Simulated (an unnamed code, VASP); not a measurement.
**Sb in two plane-wave programs**

Aim: how closely do two programs agree when they are given the same cell, functional and k mesh? Of the first pair: The structure shown is the start of the unnamed-code relaxation below; VASP solves that cell, so the two are compared at the walk's first step.

Method: plane waves, with VASP 6.6.1 beside it; PBE, in the unnamed code.

## (1) The starting structure

The cell holds 2 atoms: 2 Sb. Cell: a = 4.041 Å, b = 4.041 Å, c = 27.080 Å, α = 90.0°, β = 90.0°, γ = 120.0°. Vacuum lies along c.

Structure file:

```cif
data_structure
_symmetry_space_group_name_H-M 'P 1'
_symmetry_Int_Tables_number 1
_cell_length_a 4.0408
_cell_length_b 4.0408
_cell_length_c 27.0800
_cell_angle_alpha 90.000
_cell_angle_beta 90.000
_cell_angle_gamma 120.000
_cell_volume 382.92
loop_
_atom_site_label
_atom_site_type_symbol
_atom_site_fract_x
_atom_site_fract_y
_atom_site_fract_z
_atom_site_occupancy
Sb1 Sb 0.33333 0.66667 0.39971 1
Sb2 Sb 0.66667 0.33333 0.33884 1
```

## (2) the unnamed code: relaxation, PBE

The unnamed code runs on its PAW soft_1 files.

The two programs are compared at the cell with which this relaxation starts, whose forces are those of its first step.

input.yaml reads:

```yaml
crystal:
  lattice:
    - [4.0407923958, 0.0, 0.0]
    - [-2.0203961979, 3.4994288662, 0.0]
    - [0.0, 0.0, 27.08]
  atoms:
    - { symbol: Sb, position: [0.3333333333, 0.6666666667, 0.3997118403] }
    - { symbol: Sb, position: [0.6666666667, 0.3333333333, 0.3388405969] }
  periodic: [true, true, false]
kpoints:
  mp_grid: { grid: [9, 9, 1] }
hamiltonian:
  xc: pbe
  pseudopotentials: { kind: paw, paw: { folder: soft_1 } }
scf:
  occupations: { method: gaussian, width: 0.02 }
output:
  forces: true
  stress: true
  eigenvalues: true
relax:
  adjacent_minimum: "off"
  f_tol: 0.001
  max_steps: 60
```

The run is started by

```sh
> dft run input.yaml --threads 4 --pin off --max-ram 16384MiB --backend cpu --events-out ev --progress --plain --runs-dir out
```

Numbers of over 12 decimals in the logs are rounded to 6 here.

The program printed:

```text
Warning: output.stress: scf.convergence.dr2_threshold = 1e-9 eV (the default of a walk held to its f_tol) is looser than the 2e-10 eV advised for a printed stress (1e-10 eV for each atom of the cell: 2). What an SCF threshold leaves in a stress goes as its square root, and in the free energy as the threshold itself, and one threshold admits the most on a small cell: [figures from the program's tests cut] Every solve  [...]
Engine: dft, aarch64-unknown-linux-gnu
Pseudopotentials: kind: paw
Pseudopotential: Sb, paw, valence charge 15, recommended cutoff 420 eV (normal), soft_1/Sb.paw
Functional definition: PBE
  parameter kappa = 0.804
  parameter beta = 0.066725
  exchange = pbe_x(kappa = kappa, mu = beta*pi^2/3)
  correlation = pbe_c(beta = beta)
Crystal: 2 atoms, lattice volume = 382.924 Å³
Basis set: ecut = 420 eV, 7519 PW (Γ), exchange–correlation on 60×60×384 points (8 copies of the dense FFT grid, shifted against one another)
Bands: 19, of which v1, the nominal top of the filled ones, is band 15 counted from 1 (14 counted from 0)
Symmetry: 12 space group operations
Space group: P-3m1 (ITA 164), of the structure as read, at distance tolerance 7.3e-5 Å
k-points: 12 of 81
Non-local potential: Sb, projectors of the file, l = 0: 2, l = 1: 2, l = 2: 2, l = 3: 1
PAW form: soft (Blöchl's): semilocal exchange-correlation on the pseudo side does not see the compensation charge
PAW one-centre angular grid: Sb, 590 points (default); XC on 64 Gauss nodes
Initial density: superposition of atomic densities (neutral atoms: chi_scale 0, normalization atom)
Initial wavefunctions: pseudopotential atomic-orbital guess
Functional: x = pbe(κ = 0.804, μ = 0.219515), c = pbe(β = 0.066725)
iter 1 solved again at ethr=8.29e-4 eV; its pass at ethr=3.10e-3 eV (dr2=2.49e-1 eV) is discarded
SCF iter   1: F=—  HF=-12969.010756 eV  |F-HF|=—  |Δ(HF+E_count)|=         —  Δρ=7.79e-3  dr2=2.51e-1  ethr=8.29e-4  ⟨swp⟩=2.0  Hψ=2212  notcnv=0
preconditioner: auto → none  [insulator: Δε(μ)=1.243 eV  Ē_g=8.103 eV  σ=0.020 eV  W_gap=1.00  n_scr=14 (ndim 8)  ℏωp=6.0 eV  f_vac=0.767  D(μ)=0.00/eV (n_scr^D=0)  ε∞_Penn≈1.5]
SCF iter   2: F=—  HF=-12968.976917 eV  |F-HF|=—  |Δ(HF+E_count)|=   3.38e-2  Δρ=3.78e-3  dr2=4.15e-2  ethr=8.29e-4  ⟨swp⟩=3.4  Hψ=377  notcnv=0  defer=1
SCF iter   3: F=—  HF=-12968.977758 eV  |F-HF|=—  |Δ(HF+E_count)|=   8.41e-4  Δρ=1.10e-3  dr2=6.44e-3  ethr=1.38e-4  ⟨swp⟩=3.8  Hψ=578  notcnv=0
SCF iter   4: F=—  HF=-12968.976205 eV  |F-HF|=—  |Δ(HF+E_count)|=   1.55e-3  Δρ=3.18e-4  dr2=1.52e-4  ethr=2.15e-5  ⟨swp⟩=5.2  Hψ=591  notcnv=0
SCF iter   5: F=—  HF=-12968.976240 eV  |F-HF|=—  |Δ(HF+E_count)|=   3.51e-5  Δρ=5.19e-5  dr2=7.17e-6  ethr=5.06e-7  ⟨swp⟩=3.8  Hψ=507  notcnv=0
SCF iter   6: F=—  HF=-12968.976273 eV  |F-HF|=—  |Δ(HF+E_count)|=   3.30e-5  Δρ=6.16e-6  dr2=1.28e-7  ethr=2.39e-8  ⟨swp⟩=2.7  Hψ=448  notcnv=0
SCF iter   7: F=-12968.976273 eV  HF=-12968.976273 eV  |F-HF|=1.41e-9  |Δ(HF+E_count)|=   1.02e-8  Δρ=1.52e-6  dr2=6.04e-9  ethr=3.33e-10  ⟨swp⟩=10.4  Hψ=1371  notcnv=0
SCF 1 converged in 7 iterations: F = -12968.976273 eV  dr2 = 6.04e-9
  greatest PAW one-centre occupation: 0.995 electrons in one spin orbital (limit 2), on the Sb atom at site 1 (counted from 0), in its partial waves of l = 2
relax step   1: F+E_penalty+E_count = -12968.97627282 eV  Δ(F+E_penalty+E_count) = +0.000e0 eV  max|allowed force component| = 1.420e-1 eV/Å  Δτ_max = 0.0000 Å  (7 SCF iters, dr2 threshold 1.00e-7 eV, accepted)
[...]
relax step   2: F+E_penalty+E_count = -12968.97233497 eV  Δ(F+E_penalty+E_count) = +3.938e-3 eV  max|allowed force component| = 3.010e-1 eV/Å  Δτ_max = 0.0241 Å  (5 SCF iters, dr2 threshold 1.26e-6 eV, rejected (line search))
[...]
relax step   3: F+E_penalty+E_count = -12968.97734494 eV  Δ(F+E_penalty+E_count) = -1.072e-3 eV  max|allowed force component| = 5.010e-3 eV/Å  Δτ_max = 0.0079 Å  (6 SCF iters, dr2 threshold 1.00e-7 eV, accepted)
[...]
relax step   4: F+E_penalty+E_count = -12968.97734415 eV  Δ(F+E_penalty+E_count) = +7.957e-7 eV  max|allowed force component| = 6.322e-3 eV/Å  Δτ_max = 0.0006 Å  (4 SCF iters, rejected (line search))
[...]
relax step   5: F+E_penalty+E_count = -12968.97734630 eV  Δ(F+E_penalty+E_count) = -1.352e-6 eV  max|allowed force component| = 1.243e-5 eV/Å  Δτ_max = 0.0003 Å  (4 SCF iters, dr2 threshold 1.57e-9 eV, accepted)
[...]
relax step   6: F+E_penalty+E_count = -12968.97734630 eV  Δ(F+E_penalty+E_count) = -1.528e-10 eV  max|allowed force component| = 2.164e-5 eV/Å  Δτ_max = 0.0000 Å  (2 SCF iters, accepted)
SCF converged after 2 iterations
Free energy (F): -12968.977346 eV
Harris-Foulkes:  -12968.977346 eV  (|F-HF|=8.91e-11)
Internal energy: -12968.977346 eV  (E = F + TS)
E sigma→0 (E₀):  -12968.977346 eV
Fermi energy:    -4.051250 eV
--- Per-component energies (eV) ---
  E_band       = -756.984252
  E_kinetic    = 324.511684
  E_local      = -35831.676607  (includes V_loc(G=0)·N_el)
  E_nonlocal   = 779.521557
  E_hartree    = 17432.441580
  E_xc         = -196.696549
  E_vxc        = -180.035342  (∫ρ·V_xc dr)
  E_paw        = -9087.284965  (= ΣΔE_a)
  E_vpaw       = -714.189169  (= ΣTr[D̂ρ^β])
  E_aug_tail   = 0.000273  (compensation charges beyond the density's cutoff)
  E_ewald      = 13610.205681
  E_smearing   = -0.000000  (= −TS)
  E_closure    = 0.000000  (closes the sum)
  Σ components = -12968.977346   (vs F -12968.977346, Δ=0.00e0)
--- Forces (eV/Å), atoms counted from 1 ---
  atom   1  Sb     0.00000000    -0.00000000    -0.00002164
  atom   2  Sb     0.00000000     0.00000000     0.00002164
  max |Σ_I F_I| component: 0.00e0 eV/Å
--- 2D stress c σ (N/m, compression-positive) ---
        0.838790      -0.000000       0.000000
       -0.000000       0.838790       0.000000
        0.000000       0.000000       0.000000
  P = ½ c Tr σ = 0.8388 N/m
--- Band table (eV; the first three rows and the last of 12) ---
  k-point 0: bands = [... 11 lower, -11.2095, -5.5577, -4.5959, -4.5959, -2.8965, -1.8286, -1.8286, -0.5391]
  k-point 1: bands = [... 11 lower, -11.1874, -5.7497, -5.4906, -4.9026, -2.5227, -1.7129 (-1.7129°), -1.5560, -0.3336]
  k-point 2: bands = [... 11 lower, -11.2314, -7.1777, -5.4749, -5.4025, -3.2552, -1.1974 (-1.1974°), -1.1455, -0.0302]
  k-point 11: bands = [... 11 lower, -13.2547, -8.3818, -6.6574, -6.6574, -3.4103, -1.1956, -1.1956, 1.8500]
  ° read free of the cell's end (the report's vacuum.weakly_bound_levels)
--- Relaxed structure (6 steps of the walk, 4 accepted, 0 SCFs on fresh bases) ---
  F+E_penalty+E_count = -12968.97734630 eV   max|allowed force component| = 2.164e-5 eV/Å
  cell:  # Å, volume = 382.9238 Å³
    - [4.040792, 0.0, 0.0]
    - [-2.020396, 3.499429, 0.0]
    - [0.0, 0.0, 27.08]
  atoms:
    - { symbol: Sb, position: [0.333333, 0.666667, 0.399992] }
    - { symbol: Sb, position: [0.666667, 0.333333, 0.338560] }
```

The job ended after 8.4 s (4 threads of Arm Neoverse V1, shared host; peak memory 0.62 GiB).

The column dr2 measures how far the density is from self-consistency, as an energy; F and HF (Harris–Foulkes) agree once it is small.

## (3) VASP: single point, PBE, start cell, pair 1

The same cell, functional, mesh and smearing now go to VASP, with its own data sets.

Lines of VASP's logs that name or quote its potential files are left out.

INCAR reads:

```
SYSTEM = Sb
PREC = Accurate
ENCUT = 400
EDIFF = 1E-06
NELM = 120
ISMEAR = 0
SIGMA = 0.02
LREAL = .FALSE.
ALGO = Normal
GGA = PE
NBANDS = 11
LORBIT = 11
LWAVE = .FALSE.
LCHARG = .FALSE.
ISIF = 2
LDIPOL = .TRUE.
IDIPOL = 3
DIPOL = 0.5 0.5 0.369
LVHAR = .TRUE.
LASPH = .TRUE.
GGA_COMPAT = .FALSE.
EFERMI = MIDGAP
NELMDL = -8
KPAR = 2
```

POSCAR reads:

```
Sb
1.0
    4.0407923958      0.0000000000      0.0000000000
   -2.0203961979      3.4994288662      0.0000000000
    0.0000000000      0.0000000000     27.0800000000
Sb
2
Direct
    0.3333330924      0.6666666368      0.3997118538
    0.6666664258      0.3333333034      0.3388405835
```

KPOINTS reads:

```
Automatic mesh
0
Gamma
9 9 1
0 0 0
```

Potentials, in the order of the species: Sb (PBE family, release 64).

The run is started by

```sh
> mpirun -np 2 vasp_std
```

The program printed:

```text
[banner, memory and clock lines left out]
running    2 mpi-ranks, on    1 nodes
 distrk:  each k-point on    1 cores,    2 groups
 distr:  one band on    1 cores,    1 groups

 POSCAR found type information on POSCAR Sb
 POSCAR found :  1 types and       2 ions
 LDA part: xc-table for (Slater+PW92), standard interpolation
 POSCAR, INCAR and KPOINTS ok, starting setup
 FFT: planning ... GRIDC
 FFT: planning ... GRID_SOFT
 FFT: planning ... GRID
 WAVECAR not read
 entering main loop
       N       E                     dE             d eps       ncg     rms          rms(c)
DAV:   1     0.531872545739E+02    0.53187E+02   -0.22918E+03   264   0.457E+02
DAV:   2    -0.327323811104E+01   -0.56460E+02   -0.52970E+02   430   0.824E+01
DAV:   3    -0.808835408146E+01   -0.48151E+01   -0.48009E+01   385   0.318E+01
DAV:   4    -0.813623062449E+01   -0.47877E-01   -0.47870E-01   341   0.424E+00
DAV:   5    -0.813782225706E+01   -0.15916E-02   -0.15916E-02   362   0.865E-01
DAV:   6    -0.813784481418E+01   -0.22557E-04   -0.22557E-04   377   0.809E-02
DAV:   7    -0.813784571203E+01   -0.89785E-06   -0.89785E-06   359   0.145E-02
DAV:   8    -0.813784575259E+01   -0.40558E-07   -0.40504E-07   288   0.204E-03    0.308E+00
DAV:   9    -0.810814630616E+01    0.29699E-01   -0.15227E-02   297   0.616E-01    0.190E+00
DAV:  10    -0.808853962295E+01    0.19607E-01   -0.40258E-02   314   0.100E+00    0.103E-01
DAV:  11    -0.808844000647E+01    0.99616E-04   -0.18821E-03   317   0.237E-01    0.382E-02
DAV:  12    -0.808825253960E+01    0.18747E-03   -0.22653E-04   377   0.792E-02    0.201E-02
DAV:  13    -0.808821108221E+01    0.41457E-04   -0.92128E-05   307   0.374E-02    0.134E-02
DAV:  14    -0.808825130721E+01   -0.40225E-04   -0.37088E-05   314   0.215E-02    0.785E-03
DAV:  15    -0.808838350459E+01   -0.13220E-03   -0.28502E-05   296   0.202E-02    0.262E-03
DAV:  16    -0.808842456045E+01   -0.41056E-04   -0.19420E-06   373   0.538E-03    0.176E-03
DAV:  17    -0.808845238053E+01   -0.27820E-04   -0.15477E-06   345   0.412E-03    0.857E-04
DAV:  18    -0.808847849244E+01   -0.26112E-04   -0.21173E-06   345   0.340E-03    0.423E-04
DAV:  19    -0.808848787201E+01   -0.93796E-05   -0.19666E-07   348   0.119E-03    0.334E-04
DAV:  20    -0.808849396704E+01   -0.60950E-05   -0.21162E-07   279   0.103E-03    0.217E-04
DAV:  21    -0.808849541152E+01   -0.14445E-05   -0.35137E-08   302   0.429E-04    0.471E-05
DAV:  22    -0.808849580776E+01   -0.39624E-06   -0.71582E-09   265   0.182E-04
   1 F= -.80884958E+01 E0= -.80884958E+01  d E =0.000000E+00
```

From OUTCAR (step 3):

```text
ion  position               nearest neighbor table
   1  0.333  0.667  0.400-   2 2.86   2 2.86   2 2.86
   2  0.667  0.333  0.339-   1 2.86   1 2.86   1 2.86

  LATTYP: Found a hexagonal cell.
 ALAT       =     4.0407923958
 C/A-ratio  =     6.7016558505

 Subroutine GETGRP returns: Found 12 space group operations
 (whereof  6 operations were pure point group operations)

The static configuration has the point symmetry C_3v.
 The point group associated with its full space group is D_3d.

 Found     12 irreducible k-points:

   k-points           NKPTS =     12   k-points in BZ     NKDIM =     12   number of bands    NBANDS=     11

   dimension x,y,z NGX =    28 NGY =   28 NGZ =  180
   dimension x,y,z NGXF=    56 NGYF=   56 NGZF=  360

   ENCUT  =  400.0 eV  29.40 Ry    5.42 a.u.   6.59  6.59 44.16*2*pi/ulx,y,z

   NELECT =      10.0000    total number of electrons

 k-points in reciprocal lattice and weights: Automatic mesh
   0.00000000  0.00000000  0.00000000       0.012
   0.11111111  0.00000000  0.00000000       0.074
   0.22222222 -0.00000000  0.00000000       0.074
   0.33333333  0.00000000  0.00000000       0.074
   0.44444444 -0.00000000  0.00000000       0.074
   0.11111111  0.11111111  0.00000000       0.074
   0.22222222  0.11111111  0.00000000       0.148
   0.33333333  0.11111111  0.00000000       0.148
   0.44444444  0.11111111  0.00000000       0.074
   0.22222222  0.22222222  0.00000000       0.074
   0.33333333  0.22222222  0.00000000       0.148
   0.33333333  0.33333333  0.00000000       0.025

 dipolmoment           0.000000      0.000000      0.000002 electrons x Angstroem

 average (electrostatic) potential at core
       1 -95.2769       2 -95.2769

 E-fermi :  -2.3219

 k-point     1 :       0.0000    0.0000    0.0000
  band No.  band energies     occupation
      1     -14.5288      2.00000
      2      -9.3797      2.00000
      3      -3.7393      2.00000
      4      -2.8956      2.00000
      5      -2.8956      2.00000
      6      -1.2081      0.00000
      7      -0.0792      0.00000
      8      -0.0792      0.00000
      9       1.2388      0.00000
     10       1.5208      0.00000
    ...

 k-point     2 :       0.1111    0.0000    0.0000
  band No.  band energies     occupation
      1     -14.3904      2.00000
      2      -9.3608      2.00000
      3      -4.0584      2.00000
      4      -3.6721      2.00000
      5      -3.2033      2.00000
      6      -0.7908      0.00000
      7       0.0302      0.00000
      8       0.2044      0.00000
      9       1.4359      0.00000
     10       1.6718      0.00000
    ...

 k-point     3 :       0.2222   -0.0000    0.0000
  band No.  band energies     occupation
      1     -13.9833      2.00000
      2      -9.4223      2.00000
      3      -5.4778      2.00000
      4      -3.7778      2.00000
      5      -3.5846      2.00000
      6      -1.5048      0.00000
      7       0.5879      0.00000
      8       0.6166      0.00000
      9       1.7475      0.00000
     10       2.1320      0.00000
    ...

  Total        0.8825576      0.8825576      0.3806876      0.0000000     -0.0000000      0.0000000
  in kB        3.6926766      3.6926766      1.5928209      0.0000000     -0.0000000      0.0000000
  external PRESSURE =       2.9927247 kB  Pullay stress =       0.0000000 kB

  energy-cutoff  :      400.00
  volume of cell :      382.92
      direct lattice vectors                 reciprocal lattice vectors
     4.040792396  0.000000000  0.000000000     0.247476213  0.142880458  0.000000000
    -2.020396198  3.499428866  0.000000000     0.000000000  0.285760916  0.000000000
     0.000000000  0.000000000 27.080000000     0.000000000  0.000000000  0.036927622

 POSITION                                       TOTAL-FORCE (eV/Angst)
 -----------------------------------------------------------------------------------
     -0.00000      2.33295     10.82420         0.000000      0.000000      0.234319
      2.02040      1.16648      9.17580        -0.000000      0.000000     -0.234319
 -----------------------------------------------------------------------------------
    total drift:                                0.000312      0.000035      0.000007

  FREE ENERGIE OF THE ION-ELECTRON SYSTEM (eV)
  ---------------------------------------------------
  free  energy   TOTEN  =        -8.0884958078 eV

  energy  without entropy=       -8.0884958078  energy(sigma->0) =       -8.08849581

 vacuum level on the upper side and lower side of the slab         1.799         1.799

 total charge
# of ion       s       p       d       tot
------------------------------------------
    1        1.210   1.178   0.029   2.416
    2        1.210   1.178   0.029   2.416
--------------------------------------------------
tot          2.420   2.355   0.058   4.833

[... 3 further parts left out ...]
```

The run ends at a pressure of 0.30 GPa, with forces up to 0.23 eV/Å.

## (4) Comparison

Known differences besides the potentials themselves: the unnamed code cuts the interaction across the vacuum, VASP repeats the sheet with a dipole correction (LDIPOL); the data sets hold 30 valence electrons in the unnamed code (on its PAW soft_1 files) and 10 in VASP; the cutoff is 420 eV in the unnamed code and 400 eV in VASP. Total energies have different zeros and are not compared.

Forces (eV/Å; atoms numbered as in POSCAR):

| atom | unnamed code x, y, z | VASP x, y, z |
| --- | --- | --- |
| Sb1 | 0.000, 0.000, 0.142 | 0.000, 0.000, 0.234 |
| Sb2 | 0.000, 0.000, -0.142 | 0.000, 0.000, -0.234 |

The forces differ by 53 meV/Å r.m.s., which is 39.4 % of the r.m.s. force of 0.135 eV/Å (both taken over all components). Where the cell holds vacuum, a pressure given here is an average over it and none of the material.

## (5) What the set-up changes

Further runs change the set-up of one program: the unnamed code's method, potentials or start, or VASP's data sets, cutoff or form of LDA. The table gives that difference for each run.

| run | r.m.s. force difference (meV/Å) |
| --- | --- |
| as above | 53 |
| VASP with the data sets Sb_d_GW | 0.97 |

## (6) the unnamed code: relaxation, PBE

This run makes the geometry at which the two programs are then compared.

The structure compared here is the end of the unnamed-code relaxation.

This is the run of step 2 again, met here at its other cell.

## (7) VASP: single point, PBE, relaxed atoms in a fixed cell, pair 2

The same cell, functional, mesh and smearing now go to VASP, with its own data sets.

INCAR is that of step 3.

POSCAR reads:

```
Sb
1.0
    4.0407923958      0.0000000000      0.0000000000
   -2.0203961979      3.4994288662      0.0000000000
    0.0000000000      0.0000000000     27.0800000000
Sb
2
Direct
    0.3333333334      0.6666666668      0.3999919441
    0.6666666668      0.3333333334      0.3385604931
```

KPOINTS is that of step 3.

The run is started by

```sh
> mpirun -np 2 vasp_std
```

The program printed:

```text
[... set-up lines as in an earlier step ...]
 entering main loop
       N       E                     dE             d eps       ncg     rms          rms(c)
DAV:   1     0.530702274396E+02    0.53070E+02   -0.22909E+03   264   0.457E+02
DAV:   2    -0.327724371526E+01   -0.56347E+02   -0.52859E+02   427   0.822E+01
DAV:   3    -0.807438793564E+01   -0.47971E+01   -0.47826E+01   382   0.318E+01
DAV:   4    -0.813816050617E+01   -0.63773E-01   -0.63766E-01   336   0.472E+00
[...]
DAV:  20    -0.809090852562E+01   -0.59173E-05   -0.21518E-07   288   0.102E-03    0.179E-04
DAV:  21    -0.809090976845E+01   -0.12428E-05   -0.33344E-08   305   0.409E-04    0.497E-05
DAV:  22    -0.809090992865E+01   -0.16020E-06   -0.16044E-09   244   0.104E-04
   1 F= -.80909099E+01 E0= -.80909099E+01  d E =0.000000E+00
```

Hardware: 2 MPI ranks of AMD EPYC 7R43 (Zen 3), shared host.

OUTCAR, selected parts (step 7):

```text
  Total        0.7698847      0.7698847      0.1394289      0.0000000     -0.0000000     -0.0000000
  in kB        3.2212459      3.2212459      0.5833792      0.0000000     -0.0000000     -0.0000000
  external PRESSURE =       2.3419570 kB  Pullay stress =       0.0000000 kB

 POSITION                                       TOTAL-FORCE (eV/Angst)
 -----------------------------------------------------------------------------------
      0.00000      2.33295     10.83178        -0.000000      0.000000      0.087093
      2.02040      1.16648      9.16822         0.000000      0.000000     -0.087093
 -----------------------------------------------------------------------------------
    total drift:                               -0.000000     -0.000000      0.000007

  FREE ENERGIE OF THE ION-ELECTRON SYSTEM (eV)
  ---------------------------------------------------
  free  energy   TOTEN  =        -8.0909099287 eV

  energy  without entropy=       -8.0909099287  energy(sigma->0) =       -8.09090993

[... 2 parts as in an earlier step ...]

[... 1 further part left out ...]
[key lines of the parts left out:]
E-fermi :  -2.2905
```

The run ends at a pressure of 0.23 GPa, with forces up to 0.087 eV/Å.

[end of part 1 of 2]

[Lines on the potential files, build, host, timing and source positions are cut from VASP's logs without a mark.]

[Logs are printed without paths, hosts, clocks, repeated set-up lines and the standing remarks that a program may print on its own settings, such as how far it seeks lower states.]

[Hosts, paths, dates, database ids (printed as entryN), source tags and the programs' standing remarks are cut or masked in the printed files.]

[VASP runs that did not converge can be left out without a line of their own.]
